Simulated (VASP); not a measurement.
VASP runs on AlSn2 (space group Fd-3m) share one base input (PBE GGA, plane waves, VASP's PBE PAW potentials (set 64)) and change the settings named in each case.

POSCAR:
```
AlSn2
1
    0.0000000000     4.1878910000     4.1878910000
    4.1878910000     0.0000000000     4.1878910000
    4.1878910000     4.1878910000     0.0000000000
Sn Al
4 2
Direct
  0.1250000000   0.1250000000   0.1250000000
  0.6250000000   0.1250000000   0.1250000000
  0.1250000000   0.6250000000   0.1250000000
  0.1250000000   0.1250000000   0.6250000000
  0.7500000000   0.7500000000   0.7500000000
  0.5000000000   0.5000000000   0.5000000000
```

### KPOINTS
```
Automatic mesh
0
Gamma
5 5 5
0 0 0
```

**INCAR**
```
PREC = Accurate
SIGMA = 0.272   # width (eV)
ALGO = Normal
LCHARG = .FALSE.
ISMEAR = 0
LREAL = .FALSE.
SYSTEM = AlSn2
GGA = PE   # PBE
LMAXMIX = 4   # l cut-off of mixed one-centre charges
LWAVE = .FALSE.
LASPH = .TRUE.
ISIF = 2   # forces and stress, cell fixed
EDIFF = 1E-6   # SCF stop (eV)
ENCUT = 300
NELM = 100   # most electronic steps
```

POTCAR, in this order: Sn_d Al (PBE.64 set). Program: vasp_std.

```tsv
change	E(σ→0) (eV/atom)	pressure (GPa)	−TS (eV)
base run	-3.3740	6.31	-0.0989
GGA = PS	-3.8237	3.61	-0.0979
GGA_COMPAT = .FALSE., LNONCOLLINEAR = .TRUE., LSORBIT = .TRUE., MAGMOM = 0.0 0.0 0.0 0.0 0.0 0.0 0.0 0.0 0.0 0.0 0.0 0.0 0.0 0.0 0.0 0.0 0.0 0.0, program vasp_ncl	-3.4106	___	___
KPOINTS 3×3×3 Γ-centred mesh	-3.4427	5.69	-0.1174
```

Question: Fill in the missing entries.

Answer: 
- GGA_COMPAT = .FALSE., LNONCOLLINEAR = .TRUE., LSORBIT = .TRUE., MAGMOM = 0.0 0.0 0.0 0.0 0.0 0.0 0.0 0.0 0.0 0.0 0.0 0.0 0.0 0.0 0.0 0.0 0.0 0.0, program vasp_ncl, pressure (GPa): 6.25
- GGA_COMPAT = .FALSE., LNONCOLLINEAR = .TRUE., LSORBIT = .TRUE., MAGMOM = 0.0 0.0 0.0 0.0 0.0 0.0 0.0 0.0 0.0 0.0 0.0 0.0 0.0 0.0 0.0 0.0 0.0 0.0, program vasp_ncl, −TS (eV): -0.0950

Energies of different potentials or functionals have different zeros.  Unless said otherwise, spin-orbit coupling is left out, though it shifts the bands of the heavy elements here. At 300 eV the pressure can carry a Pulay error. The 5×5×5 mesh is not shown to be converged: going to it from 3×3×3 moves every column by more than spin-orbit coupling does, so the values hold for this mesh only.

Left out are runs that ran out of time, are held back, or changed the cell or the kind of run, fixed moments of cells without a moment, rows past the twelfth, gaps on odd meshes, pressures of charged cells and columns that move by less than the noise.

The structure was generated: AlSn2 was put into an ordered model structure, which need not be its known phase. The cell was not relaxed at this level.
